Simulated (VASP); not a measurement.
ScBr2 (H1 sheet): single point with r2SCAN

Slab: ScBr2 (H1 sheet), a slab with vacuum.

```xyz
3
Lattice="3.6831 0.0000 0.0000 -1.8416 3.1897 0.0000 0.0000 0.0000 19.4439" Properties=species:S:1:pos:R:3 pbc="T T T"
Sc    0.0000    0.0000    9.7219
Br    0.0000    2.1265   11.4439
Br    0.0000    2.1265    8.0000
```

| Property | Result |
| --- | --- |
| Program | VASP 6.6.1 |
| Task | single point |
| Functional | r2SCAN |
| Potentials or basis | VASP PAW PBE potentials, release 64 (Sc_sv, Br) |
| Cutoff | 520 eV |
| k mesh | 12 × 12 × 1 |
| Occupations | fermi-dirac, width 0.03 eV |
| Spin | no spin polarisation |
| Dipole correction | yes |
| Further INCAR settings | ALGO = Normal; EDIFF = 1e-06; NBANDS = 20 |

| Property | Result |
| --- | --- |
| Largest force | 0.037 eV/Å |
| Band gap on the k mesh | none (metal or under the smearing width) |

Forces in eV/Å, atoms in the order of the input:
```
Sc   0.000  0.000  0.000
Br   0.000  0.000  0.037
Br   0.000  0.000 -0.037
```

Levels at points of the mesh, in eV from the Fermi level:
```tsv
k point	band 10	band 11	band 12	band 13	band 14	band 15
(0.00, 0.00, 0.00)	-4.07	-3.72	-3.72	0.54	1.48	1.48
(0.50, 0.00, 0.00)	-4.60	-4.33	-4.28	-0.35	2.19	2.20
```

Run time: 12 min on 1 thread of AMD EPYC 7R43 64-Core Processor (Zen 3), on a shared host, peak memory 0.39 GiB.

Caveat: the PAW data sets were made with another functional, which shifts forces and pressure a little; an odd number of electrons without spin polarisation forces a metal; a magnetic or distorted state may lie lower.
